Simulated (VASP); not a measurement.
# HfBeTe (P-6m2) in VASP: settings compared

Aim: see how the results for HfBeTe move with the level of theory and the settings. Levels: PBE, optPBE-vdW. Tasks: relaxation of cell and atoms.

Everything below comes from runs of VASP 6.6.1. Logs are shortened: lines on timing, memory, paths and dates and some standing lists are left out, and cuts for length are marked.

**1. The structure**

The structure is hexagonal, space group P-6m2 (No. 187). The conventional cell has a = 3.991 Å, b = 3.991 Å, c = 4.186 Å, α = 90.00°, β = 90.00°, γ = 120.00°. Hf (site symmetry -6m2) is surrounded by 6 Be at 3.11 Å and 6 Te at 3.11 Å. Be (site symmetry -6m2) has 3 Te at 2.30 Å as nearest neighbours. Te (site symmetry -6m2) has 3 Be at 2.30 Å as nearest neighbours.

The cell was built by a generator and needn't be a form met in nature.

**2. Relaxation of cell and atoms, PBE**

INCAR reads:

```
PREC = Accurate
ENCUT = 600
EDIFF = 1E-6
ISMEAR = 1
SIGMA = 0.1
LREAL = False
LASPH = True
NELM = 60
ALGO = Normal
ISIF = 3
LWAVE = False
LCHARG = False
GGA = PE
IBRION = 2
NSW = 40
EDIFFG = -0.005
```

KPOINTS reads:

```
regular mesh
0
Gamma
  8 8 7
```

POSCAR reads:

```
HfBeTe
1.0
    3.9910938000      0.0000000000      0.0000000000
   -1.9955469000      3.4563886200      0.0000000000
    0.0000000000      0.0000000000      4.1858667000
Hf Be Te
1 1 1
Direct
    0.6666666700      0.3333333300      0.0000000000
    0.0000000000      0.0000000000      0.5000000000
    0.3333333300      0.6666666700      0.5000000000
```

Potentials or basis: VASP PAW PBE potentials, release 64 (Hf_pv, Be, Te).

The run is started by

```
cat potpaw_PBE.64/Hf_pv/POTCAR potpaw_PBE.64/Be/POTCAR potpaw_PBE.64/Te/POTCAR > POTCAR
mpirun -np 1 vasp_std > vasp.out
```

OUTCAR:

```text
PREC = Accurate
   ENCUT = 600
   EDIFF = 1E-6
   ISMEAR = 1
   LREAL = False
   LASPH = True
   NELM = 60
   ISIF = 3
   GGA = PE
   IBRION = 2
   NSW = 40
   EDIFFG = -0.005

 ion  position               nearest neighbor table
   1  0.667  0.333  0.000-   2 3.11   2 3.11   3 3.11   3 3.11   3 3.11   3 3.11   2 3.11   2 3.11
                             2 3.11   2 3.11   3 3.11   3 3.11
   2  0.000  0.000  0.500-   3 2.30   3 2.30   3 2.30   1 3.11   1 3.11   1 3.11   1 3.11   1 3.11
                             1 3.11
   3  0.333  0.667  0.500-   2 2.30   2 2.30   2 2.30   1 3.11   1 3.11   1 3.11   1 3.11   1 3.11
                             1 3.11

  LATTYP: Found a hexagonal cell.
 ALAT       =     3.9910938000
 C/A-ratio  =     1.0488018848

  Lattice vectors:

 A1 = (   3.9910938000,   0.0000000000,   0.0000000000)
 A2 = (  -1.9955469000,   3.4563886200,   0.0000000000)
 A3 = (   0.0000000000,   0.0000000000,   4.1858667000)

Analysis of symmetry for initial positions (statically):
=====================================================================
 Subroutine PRICEL returns:
 Original cell was already a primitive cell.

 Routine SETGRP: Setting up the symmetry group for a
 hexagonal supercell.

 Subroutine GETGRP returns: Found 12 space group operations
 (whereof 12 operations were pure point group operations)
 out of a pool of 24 trial point group operations.

The static configuration has the point symmetry D_3h.

Analysis of symmetry for dynamics (positions and initial velocities):
=====================================================================
 Subroutine PRICEL returns:
 Original cell was already a primitive cell.

 Routine SETGRP: Setting up the symmetry group for a
 hexagonal supercell.

 Subroutine GETGRP returns: Found 12 space group operations
 (whereof 12 operations were pure point group operations)
 out of a pool of 24 trial point group operations.

The dynamic configuration has the point symmetry D_3h.

 Subroutine INISYM returns: Found 12 space group operations
 (whereof 12 operations are pure point group operations),
 and found     1 'primitive' translations

----------------------------------------------------------------------------------------

                                     Primitive cell

  volume of cell :      57.7431

[... 111 lines left out ...]
  volume/ion in A,a.u.               =      19.25       129.89
  Fermi-wavevector in a.u.,A,eV,Ry     =   1.110024  2.097641 16.764463  1.232153
  Thomas-Fermi vector in A             =   2.246571
   LORBIT       =      0    0 simple, 1 ext, 2 COOP (PROOUT), +10 PAW based schemes
   GGA     = PE    functional components
   LHFCALC =     F    Hartree Fock is set to
   AEXX    =    0.0000 exact exchange contribution
   IVDW    =     0    specifies the selected vdW correction
   LEPSILON=     F    determine dielectric tensor
   LRPA    =     F    only Hartree local field effects (RPA)
 conjugate gradient relaxation of ions
 non-spin polarized calculation
 Methfessel and Paxton  Order N= 1 SIGMA  =   0.10
  energy-cutoff  :      600.00
  volume of cell :       57.74
 maximum number of plane-waves:      1940
 NGX is ok and might be reduce to    32
   NGX = 15   NGY = 15   NGZ = 17

--------------------------------------- Ionic step        1  -------------------------------------------

 number of electron      18.0000001 magnetization

 Free energy of the ion-electron system (eV)
  ---------------------------------------------------
  ext. energy  EPLUGINS =         0.00000000
  ---------------------------------------------------
  free energy    TOTEN  =       -15.40823196 eV

  energy without entropy =      -15.40866895  energy(sigma->0) =      -15.40837762

------------------------ aborting loop because EDIFF is reached ----------------------------------------

  FORCE on cell =-STRESS in cart. coord.  units (eV):
  Direction    XX          YY          ZZ          XY          YZ          ZX
  --------------------------------------------------------------------------------------
  -------------------------------------------------------------------------------------
  Total        1.2073264      1.2073264     -3.3293062      0.0000000     -0.0000000      0.0000000
  in kB       33.4992734     33.4992734    -92.3771231      0.0000000     -0.0000000      0.0000000
  external PRESSURE =      -8.4595254 kB  Pullay stress =       0.0000000 kB
[... 283 lines left out ...]
--------------------------------------- Ionic step        9  -------------------------------------------

 number of electron      18.0000002 magnetization

 Free energy of the ion-electron system (eV)
  ---------------------------------------------------
  ext. energy  EPLUGINS =         0.00000000
  ---------------------------------------------------
  free energy    TOTEN  =       -15.90957453 eV

  energy without entropy =      -15.90829219  energy(sigma->0) =      -15.90914708

 E-fermi :   8.1553     XC(G=0): -10.8202

 val. band max:        8.1450918082   @ k =   0.1250   0.1250   0.0000
 cond. band min:       8.1746105860   @ k =   0.0000   0.0000   0.4286
 fundamental gap:      0.0295187778
 Fermi energy:         8.1553322057

 k-point     1 :       0.0000    0.0000    0.0000
  band No.  band energies     occupation
      1     -23.6641      2.00000
      2     -23.6641      2.00000
      3     -23.4779      2.00000
      4      -6.2738      2.00000
      5       3.0074      2.00000
      6       3.0074      2.00000
      7       5.6140      2.00000
      8       6.5338      2.00000
      9       6.5340      2.00000
     10       8.4257     -0.00089
     11       8.4257     -0.00089
     12       9.7433     -0.00000
     13       9.7433     -0.00000
[... 354 lines left out ...]
  band No.  band energies     occupation
      1     -23.6734      2.00000
      2     -23.6565      2.00000
      3     -23.5916      2.00000
      4      -4.9462      2.00000
      5       1.0064      2.00000
      6       2.8376      2.00000
      7       3.0035      2.00000
      8       5.7837      2.00000
      9       7.5127      2.00000
     10       8.3618     -0.01290
     11       9.5458     -0.00000
     12      10.4276      0.00000
     13      10.8980      0.00000

 [... further k-points ...]

------------------------ aborting loop because EDIFF is reached ----------------------------------------

  FORCE on cell =-STRESS in cart. coord.  units (eV):
  Direction    XX          YY          ZZ          XY          YZ          ZX
  --------------------------------------------------------------------------------------
  -------------------------------------------------------------------------------------
  Total        0.0099193      0.0099193     -0.0131686      0.0000000     -0.0000000      0.0000000
  in kB        0.2817498      0.2817498     -0.3740438      0.0000000     -0.0000000      0.0000000
  external PRESSURE =       0.0631520 kB  Pullay stress =       0.0000000 kB
[... 18 lines left out ...]
  FREE ENERGIE OF THE ION-ELECTRON SYSTEM (eV)
  ---------------------------------------------------
  free  energy   TOTEN  =       -15.9095745290 eV

  energy  without entropy=      -15.9082921853  energy(sigma->0) =      -15.90914708

 reached required accuracy - stopping structural energy minimisation
```

CONTCAR:

```text
HfBeTe
   1.00000000000000
     4.3456234324680647   -0.0000000000000000    0.0000000000000000
    -2.1728117162340324    3.7634202881976573   -0.0000000000000000
    -0.0000000000000000   -0.0000000000000000    3.4490083140050793
  Hf              Be              Te
     1     1     1
Direct
     0.6666666699999979    0.3333333300000021    0.0000000000000000
     0.0000000000000000    0.0000000000000000    0.5000000000000000
     0.3333333300000021    0.6666666699999979    0.5000000000000000

  0.00000000E+00  0.00000000E+00  0.00000000E+00
  0.00000000E+00  0.00000000E+00  0.00000000E+00
  0.00000000E+00  0.00000000E+00  0.00000000E+00
```

Wall time 78 s (1 thread of Intel Xeon 6975P-C (Granite Rapids), shared host); peak memory 0.23 GiB.

Results:

```yaml
Free_energy: -15.9096 eV
Relaxed_volume: 18.80 Å³/atom
Relaxed_cell: a = 4.346 Å, b = 4.346 Å, c = 3.449 Å, α = 90.00°, β = 90.00°, γ = 120.00°
Space_group_after_relaxing_to_0.05_Å: P-6m2 (No. 187)
Energy_gained_by_relaxing: 167.1 meV/atom
Ionic_steps: 9
Pressure_after_relaxing: 0.0 GPa
Band_gap_on_the_k_mesh: none (metal or under the smearing width)
```

Step by step:
| step | energy change (eV) | largest force (eV/Å) | pressure (GPa) | volume (Å³) |
| --- | --- | --- | --- | --- |
| 1 | 0.0000 | 0.0000 | -0.85 | 57.74 |
| 2 | -0.2106 | 0.0000 | -0.54 | 56.79 |
| 3 | -0.4005 | 0.0000 | 7.43 | 52.70 |
| 4 | -0.4402 | 0.0000 | 2.88 | 54.61 |
| 5 | -0.4614 | 0.0000 | 4.49 | 53.90 |
| 6 | -0.4541 | 0.0000 | -3.63 | 59.16 |
| 7 | -0.5012 | 0.0000 | 0.11 | 56.37 |
| 8 | -0.5012 | 0.0000 | 0.17 | 56.32 |
| 9 | -0.5013 | 0.0000 | 0.01 | 56.41 |

Final structure:
```
Hf Be Te
1.0
     4.34562    0.00000    0.00000
    -2.17281    3.76342    0.00000
     0.00000    0.00000    3.44901
Hf Be Te
1 1 1
Direct
  0.66667 0.33333 0.00000
  0.00000 0.00000 0.50000
  0.33333 0.66667 0.50000
```

The run has no spin-orbit coupling, so splittings on Hf, Te are missing.

**3. Relaxation of cell and atoms, optPBE-vdW**

INCAR reads:

```
SYSTEM = HfBeTe
  AGGAC = 0.0
  ALGO = Normal
  EDIFF = 1E-6
  EDIFFG = -0.02
  ENCUT = 680
  GGA = OR
  IBRION = 2
  ISIF = 3
  ISMEAR = 1
  LASPH = .True.
  LCHARG = .False.
  LREAL = .False.
  LUSE_VDW = .True.
  LWAVE = .False.
  NELM = 80
  NSW = 40
  PREC = Accurate
  SIGMA = 0.1
```

KPOINTS reads:

```
k-points
0
Gamma
  8 8 7
  0 0 0
```

POSCAR reads:

```
HfBeTe
3.9911
    0.999998446544      0.000000000000      0.000000000000
   -0.499999223272      0.866024058530      0.000000000000
    0.000000000000      0.000000000000      1.048800255569
Hf Be Te
1 1 1
Direct
    0.6666666700      0.3333333300      0.0000000000
    0.0000000000      0.0000000000      0.5000000000
    0.3333333300      0.6666666700      0.5000000000
```

Potentials or basis: VASP PAW PBE potentials, release 64 (Hf_sv_GW, Be_sv_GW, Te_GW).

The run is started by

```
cat potpaw_PBE.64/Hf_sv_GW/POTCAR potpaw_PBE.64/Be_sv_GW/POTCAR potpaw_PBE.64/Te_GW/POTCAR > POTCAR
mpirun -np 1 vasp_std > vasp.out
```

Wall time 11 min (1 thread of Intel Xeon 6975P-C (Granite Rapids), shared host); peak memory 0.52 GiB.

Results (log left out):

| Item | Value |
| --- | --- |
| Free energy | -18.4356 eV |
| Relaxed volume | 18.94 Å³/atom |
| Relaxed cell | a = 4.347 Å, b = 4.347 Å, c = 3.471 Å, α = 90.00°, β = 90.00°, γ = 120.00° |
| Space group after relaxing (to 0.05 Å) | P-6m2 (No. 187) |
| Energy gained by relaxing | 152.9 meV/atom |
| Ionic steps | 9 |
| Pressure after relaxing | 0.0 GPa |
| Band gap on the k mesh | none (metal or under the smearing width) |

The path:
| step | energy change (eV) | largest force (eV/Å) | pressure (GPa) | volume (Å³) |
| --- | --- | --- | --- | --- |
| 1 | 0.0000 | 0.0000 | -0.08 | 57.74 |
| 2 | -0.1931 | 0.0000 | -0.78 | 57.56 |
| 3 | -0.3872 | 0.0000 | -0.11 | 56.93 |
| 4 | -0.1021 | 0.0000 | 5.68 | 54.25 |
| 5 | -0.4541 | 0.0000 | 0.80 | 56.28 |
| 6 | -0.4543 | 0.0000 | 1.40 | 55.99 |
| 7 | -0.4563 | 0.0000 | 1.15 | 56.11 |
| 8 | -0.4542 | 0.0000 | -1.50 | 57.78 |
| 9 | -0.4588 | 0.0000 | -0.01 | 56.81 |

Final structure:
```cif
data_structure
_symmetry_space_group_name_H-M 'P 1'
_symmetry_Int_Tables_number 1
_cell_length_a 4.3470
_cell_length_b 4.3470
_cell_length_c 3.4713
_cell_angle_alpha 90.000
_cell_angle_beta 90.000
_cell_angle_gamma 120.000
_cell_volume 56.81
loop_
_atom_site_label
_atom_site_type_symbol
_atom_site_fract_x
_atom_site_fract_y
_atom_site_fract_z
_atom_site_occupancy
Hf1 Hf 0.66667 0.33333 0.00000 1
Be1 Be 0.00000 0.00000 0.50000 1
Te1 Te 0.33333 0.66667 0.50000 1
```

Levels at points of the mesh, in eV from the Fermi level:
| k point | band 7 | band 8 | band 9 | band 10 | band 11 | band 12 | band 13 | band 14 | band 15 |
| --- | --- | --- | --- | --- | --- | --- | --- | --- | --- |
| (0.00, 0.00, 0.00) | -5.10 | -5.10 | -2.49 | -1.73 | -1.62 | 0.33 | 0.33 | 1.50 | 1.50 |
| (0.50, 0.00, 0.00) | -8.21 | -5.26 | -3.30 | -2.22 | 0.33 | 0.42 | 1.25 | 2.25 | 2.75 |

Caveat: the PAW data sets were made with another functional, which shifts forces and pressure a little.
